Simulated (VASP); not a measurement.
Computed with LDA (Ceperley-Alder, Perdew-Zunger), VASP's LDA PAW potentials (set 64) (plane waves; VASP).

VASP ran on this input.

KPOINTS:
```
Automatic mesh
0
gamma
 6 6 4
0 0 0
```

### POSCAR
```
AlN
1
    1.5550000000    -2.6933390000     0.0000000000
    1.5550000000     2.6933390000     0.0000000000
    0.0000000000     0.0000000000     4.9800000000
Al N
2 2
Direct
  0.6634130000   0.3331840000   0.5027860000
  0.3314170000   0.6721240000   0.0053580000
  0.6808770000   0.3327760000   0.8703170000
  0.3242930000   0.6619170000   0.3855390000
```

**INCAR**
```
SYSTEM = AlN
PREC = Accurate
ENCUT = 400
EDIFF = 1E-6
NELM = 100
ALGO = Normal
LREAL = .FALSE.
LASPH = .TRUE.
ISMEAR = -1
SIGMA = 0.02
LWAVE = .FALSE.
LCHARG = .FALSE.
ISIF = 2
```

POTCAR, in this order: Al N (LDA.64 set). Program: vasp_std.

The run wrote:

OSZICAR:
```
       N       E                     dE             d eps       ncg     rms          rms(c)
DAV:   1     0.366683120236E+02    0.36668E+02   -0.65427E+03  1840   0.961E+02
DAV:   2    -0.345985034231E+02   -0.71267E+02   -0.66164E+02  2580   0.194E+02
DAV:   3    -0.377648994449E+02   -0.31664E+01   -0.31521E+01  2404   0.441E+01
DAV:   4    -0.377867468025E+02   -0.21847E-01   -0.21843E-01  2064   0.428E+00
DAV:   5    -0.377870068498E+02   -0.26005E-03   -0.26004E-03  2336   0.461E-01    0.122E+01
DAV:   6    -0.328628216121E+02    0.49242E+01   -0.17887E+01  2196   0.316E+01    0.454E+00
DAV:   7    -0.328021096809E+02    0.60712E-01   -0.59076E-01  2128   0.559E+00    0.286E+00
DAV:   8    -0.327470768259E+02    0.55033E-01   -0.82082E-02  2084   0.289E+00    0.364E-01
DAV:   9    -0.327429641524E+02    0.41127E-02   -0.12649E-02  2364   0.820E-01    0.213E-01
DAV:  10    -0.327430922107E+02   -0.12806E-03   -0.64253E-04  2080   0.195E-01    0.839E-02
DAV:  11    -0.327430584432E+02    0.33767E-04   -0.71291E-05  2256   0.772E-02    0.225E-02
DAV:  12    -0.327430576367E+02    0.80657E-06   -0.37006E-06  2108   0.165E-02
   1 F= -.32743058E+02 E0= -.32743058E+02  d E =-.515258E-12
```

OUTCAR:
```
------------------------ aborting loop because EDIFF is reached ----------------------------------------
  FORCE on cell =-STRESS in cart. coord.  units (eV):
  Direction    XX          YY          ZZ          XY          YZ          ZX
  --------------------------------------------------------------------------------------
  Total       -1.7102863     -2.6382110     -0.6850550     -0.3190693     -0.2438356      0.0246593
  in kB      -65.6899058   -101.3303072    -26.3120869    -12.2550430     -9.3654130      0.9471340
  external PRESSURE =     -64.4441000 kB  Pullay stress =       0.0000000 kB
  volume of cell :       41.71
      direct lattice vectors                 reciprocal lattice vectors
     1.555000000 -2.693339000  0.000000000     0.321543408 -0.185643174  0.000000000
     1.555000000  2.693339000  0.000000000     0.321543408  0.185643174  0.000000000
     0.000000000  0.000000000  4.980000000     0.000000000  0.000000000  0.200803213
  FREE ENERGIE OF THE ION-ELECTRON SYSTEM (eV)
  ---------------------------------------------------
  free  energy   TOTEN  =       -32.7430576367 eV

  energy  without entropy=      -32.7430576367  energy(sigma->0) =      -32.74305764
```
(Selected blocks of OUTCAR.)

OUTCAR:
```
 val. band max:        5.8603002973   @ k =   0.0000   0.0000   0.0000

 cond. band min:      10.0962677352   @ k =   0.0000   0.0000   0.0000


 Fermi energy:         6.3266756111

 k-point     1 :       0.0000    0.0000    0.0000
  band No.  band energies     occupation
      1      -9.1429      2.00000
      2      -6.9053      2.00000
      3      -0.1985      2.00000
      4       4.9874      2.00000
      5       5.1476      2.00000
      6       5.7252      2.00000
      7       5.7495      2.00000
      8       5.8603      2.00000
      9      10.0963      0.00000
     10      12.4385      0.00000
     11      16.2291      0.00000
     12      16.8022      0.00000

 k-point     2 :       0.1667    0.0000    0.0000
  band No.  band energies     occupation
      1      -8.7871      2.00000
      2      -6.7150      2.00000
      3       0.2215      2.00000
      4       3.6046      2.00000
      5       4.3924      2.00000
      6       4.7363      2.00000
      7       5.5981      2.00000
      8       5.7348      2.00000
      9      11.3100      0.00000
     10      13.4981      0.00000
     11      14.9981      0.00000
     12      15.4643      0.00000

 k-point     3 :       0.0000    0.1667    0.0000
  band No.  band energies     occupation
      1      -8.7891      2.00000
      2      -6.7122      2.00000
      3       0.2184      2.00000
      4       3.6174      2.00000
      5       4.4379      2.00000
      6       4.6830      2.00000
      7       5.5984      2.00000
      8       5.7229      2.00000
      9      11.3449      0.00000
     10      13.4728      0.00000
     11      14.8603      0.00000
     12      15.5309      0.00000

 k-point     4 :      -0.1667    0.1667    0.0000
  band No.  band energies     occupation
      1      -8.7908      2.00000
      2      -6.7106      2.00000
      3       0.2161      2.00000
      4       3.6332      2.00000
      5       4.5254      2.00000
      6       4.6219      2.00000
...
```

At this cut-off the stress carries a Pulay error, which pulls relaxed volumes low.

The structure is a typed AlN crystal. The cell was not relaxed at this level, atoms are displaced from their ideal sites.
